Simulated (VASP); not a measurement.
VASP 6.6.1 run: CdS

INCAR

```
NBANDS = 16
LASPH = .TRUE.
ENCUT = 520
LWAVE = .FALSE.
PREC = Accurate
ISMEAR = -5
GGA = PE
IBRION = -1
LREAL = .FALSE.
SIGMA = 0.02
LCHARG = .FALSE.
NSW = 0
ISIF = 2
EDIFF = 1E-7
NELM = 73
```

KPOINTS

```
KPOINTS created by Atomic Simulation Environment
0
Gamma
1 1 1
0 0 0
```

POSCAR

```
Cd S
 1.0000000000000000
     0.0000000000000000    2.8085798417999999    2.6656717241000001
     2.8085798417999999    0.0000000000000000    2.6656717241000001
     2.8085798417999999    2.8085798417999999    0.0000000000000000
 Cd  S
   1   1
Cartesian
  0.0000000000000000  0.0000000000000000  0.0000000000000000
  2.8085798417999994  2.8085798417999994  2.6656717241000001
```

The recommended PBE PAW datasets give the neutral cell 18 valence electrons.

Command

```
mpirun -np 1 vasp_std
```

Standard output (part)

```
POSCAR found type information on POSCAR CdS
 POSCAR found :  2 types and       2 ions
 LDA part: xc-table for (Slater+PW92), standard interpolation
|     EEEEEEE  RRRRRR   RRRRRR   OOOOOOO  RRRRRR      ###     ###     ###     |
|     E        R     R  R     R  O     O  R     R     ###     ###     ###     |
|     E        R     R  R     R  O     O  R     R     ###     ###     ###     |
|     EEEEE    RRRRRR   RRRRRR   O     O  RRRRRR       #       #       #      |
|     E        R    R   R    R   O     O  R    R      ###     ###     ###     |
|     EEEEEEE  R     R  R     R  OOOOOOO  R     R     ###     ###     ###     |
|     IBZKPT: tetrahedron method fails for NKPT<4. NKPT = 1                   |
|       ---->  I REFUSE TO CONTINUE WITH THIS SICK JOB ... BYE!!! <----       |
```

VASP stopped before the first electronic step.

**Question.** Find the fault in these files.

**Answer.** Tetrahedra on too few k points. VASP stopped before the first electronic step.

Run time: the VASP run behind this (2 atoms in its input) lasted 0.5 s of wall time on one MPI rank of Intel Xeon 6975P-C. The host was shared with other jobs.
